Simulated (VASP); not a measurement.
All values below come from r2SCAN meta-GGA, VASP's PBE PAW potentials (set 64) (plane waves; VASP).

VASP input:

### INCAR
```
SYSTEM = Ge
PREC = Accurate
ENCUT = 500
EDIFF = 1E-6
NELM = 100
ALGO = Normal
LREAL = .FALSE.
LASPH = .TRUE.
ISMEAR = 0
SIGMA = 0.05
METAGGA = R2SCAN
LMIXTAU = .TRUE.
LMAXMIX = 4
LWAVE = .FALSE.
LCHARG = .FALSE.
IBRION = 2
ISIF = 3
NSW = 40
EDIFFG = -0.02
PSTRESS = 300
```

POSCAR:
```
Ge
1.0
  0.0000000000   2.6193793541   2.6193793541
  2.6193793541   0.0000000000   2.6193793541
  2.6193793541   2.6193793541   0.0000000000
Ge
2
Cartesian
  5.2387587082   5.2387587082   5.2387587082
  1.3096896770   1.3096896770   1.3096896770
```

KPOINTS:
```
Automatic mesh
0
Gamma
9 9 9
0 0 0
```

POTCAR, in this order: Ge_d (PBE.64 set). Program: vasp_std.

The run wrote:

**OSZICAR**
```
       N       E                     dE             d eps       ncg     rms          rms(c)
DAV:   1     0.145150114532E+03    0.14515E+03   -0.15196E+04  1318   0.458E+03
DAV:   2    -0.950883595674E+01   -0.15466E+03   -0.15225E+03  1268   0.565E+02
DAV:   3    -0.290780642900E+02   -0.19569E+02   -0.19228E+02  1366   0.146E+02
DAV:   4    -0.296440342773E+02   -0.56597E+00   -0.56475E+00  1440   0.291E+01
DAV:   5    -0.296531294229E+02   -0.90951E-02   -0.90911E-02  1392   0.373E+00    0.453E+00
DAV:   6    -0.269931772548E+02    0.26600E+01   -0.29358E-01  1602   0.104E+01    0.261E+00
DAV:   7    -0.276165137960E+02   -0.62334E+00   -0.58390E-01  1616   0.119E+01    0.426E-01
DAV:   8    -0.270034610638E+02    0.61305E+00   -0.11460E-01  1598   0.611E+00    0.193E-01
DAV:   9    -0.269287775901E+02    0.74683E-01   -0.87549E-02  1260   0.296E+00    0.752E-02
DAV:  10    -0.269945873519E+02   -0.65810E-01   -0.50794E-02  1264   0.209E+00    0.468E-02
DAV:  11    -0.270014588334E+02   -0.68715E-02   -0.48181E-03  1286   0.608E-01    0.529E-02
DAV:  12    -0.270021007369E+02   -0.64190E-03   -0.38276E-04  1458   0.282E-01    0.399E-02
DAV:  13    -0.270025396602E+02   -0.43892E-03   -0.11589E-04  1438   0.165E-01    0.210E-02
DAV:  14    -0.270024502143E+02    0.89446E-04   -0.38599E-04  1602   0.329E-01    0.927E-03
DAV:  15    -0.270025747154E+02   -0.12450E-03   -0.55007E-05  1264   0.844E-02    0.500E-03
DAV:  16    -0.270025730801E+02    0.16353E-05   -0.63626E-07  1066   0.990E-03    0.272E-03
DAV:  17    -0.270025772777E+02   -0.41976E-05   -0.49460E-07   954   0.786E-03    0.198E-03
DAV:  18    -0.270025759113E+02    0.13664E-05   -0.19914E-07   642   0.485E-03    0.140E-03
DAV:  19    -0.270025760636E+02   -0.15236E-06   -0.23339E-08   636   0.172E-03
   1 F= -.20272254E+02 E0= -.20272254E+02  d E =-.202723E+02
```

File OUTCAR:
```
------------------------ aborting loop because EDIFF is reached ----------------------------------------
  FORCE on cell =-STRESS in cart. coord.  units (eV):
  Direction    XX          YY          ZZ          XY          YZ          ZX
  --------------------------------------------------------------------------------------
  Total        6.7196574      6.7196574      6.7196574      0.0000000     -0.0000000      0.0000000
  in kB      299.5246165    299.5246165    299.5246165      0.0000000     -0.0000000      0.0000000
  external PRESSURE =      -0.4753835 kB  Pullay stress =     300.0000000 kB
  volume of cell :       35.94
      direct lattice vectors                 reciprocal lattice vectors
     0.000000000  2.619379354  2.619379354    -0.190884913  0.190884913  0.190884913
     2.619379354  0.000000000  2.619379354     0.190884913 -0.190884913  0.190884913
     2.619379354  2.619379354  0.000000000     0.190884913  0.190884913 -0.190884913
 POSITION                                       TOTAL-FORCE (eV/Angst)
 -----------------------------------------------------------------------------------
      0.00000      0.00000      0.00000         0.000000      0.000000      0.000000
      1.30969      1.30969      1.30969        -0.000000     -0.000000     -0.000000
 -----------------------------------------------------------------------------------
    total drift:                                0.000000      0.000000      0.000000
  FREE ENERGIE OF THE ION-ELECTRON SYSTEM (eV)
  ---------------------------------------------------
  free  energy   TOTEN  =       -27.0025760636 eV

  energy  without entropy=      -27.0025760636  energy(sigma->0) =      -27.00257606
  enthalpy is  TOTEN    =       -20.2722536683 eV   P V=        6.7303223953

 reached required accuracy - stopping structural energy minimisation
```
(Selected blocks of OUTCAR.)

The crystal is Ge in the diamond structure, relaxed first under an external pressure of 30 GPa. Symmetry holds it in this structure: real germanium leaves the diamond phase for a denser, metallic one (β-tin) well below this pressure.
